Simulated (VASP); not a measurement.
Here is a VASP 6.6.1 calculation.

Contents of INCAR:

```
PREC     = Accurate       # precision mode
ENCUT    = 520            # plane-wave cutoff, eV
EDIFF    = 1E-6           # SCF threshold, eV
ISMEAR   = 0              # smearing method
SIGMA    = 0.1            # smearing width, eV
LREAL    = F              # projectors in reciprocal space
LASPH    = T              # aspherical terms in the spheres
NELM     = 100            # most SCF steps
ALGO     = Fast           # electronic algorithm
ISIF     = 2              # what is computed and relaxed
LWAVE    = F              # write WAVECAR
LCHARG   = F              # write CHGCAR
LDIPOL   = T            
IDIPOL   = 3            
DIPOL    = 0.5 0.5 0.500
GGA      = PE             # functional
IVDW     = 12             # dispersion correction
NBANDS   = 20             # bands
```

KPOINTS

```
Automatic mesh
0
Gamma
  15 15 1
```

The input POSCAR:

```
NbTe2
1.0
    3.6300251173      0.0000000000      0.0000000000
   -1.8150125587      3.1436939680      0.0000000000
    0.0000000000      0.0000000000     32.0000000000
Nb Te
1 2
Direct
    0.0000000000      0.0000000000      0.5000000000
    0.3333333333      0.6666666667      0.5580353282
    0.3333333333      0.6666666667      0.4419646718
```

Potentials or basis: VASP PAW PBE potentials, release 64 (Nb_sv, Te).

Launch:

```console
$ cat potpaw_PBE.64/Nb_sv/POTCAR potpaw_PBE.64/Te/POTCAR > POTCAR
$ mpirun -np 1 vasp_std > vasp.out
```

Q: Estimate the largest force.

A: 0.003 eV/Å.

Q: Estimate the dispersion energy per atom.

A: -0.389 eV.

Q: Predict the band gap on the k mesh.

A: None (metal or under the smearing width).

Forces in eV/Å, atoms in the order of the input:
```
Nb   0.000  0.000  0.000
Te   0.000  0.000 -0.003
Te   0.000  0.000  0.003
```

Spin-orbit coupling is left out, which matters for the levels of Te.

Run time: the PBE+D3(BJ) single point behind this (3 atoms in its input) took 7.5 min on one MPI rank of Intel Xeon Platinum 8488C (Sapphire Rapids). The host was shared with other jobs, which can slow a run.
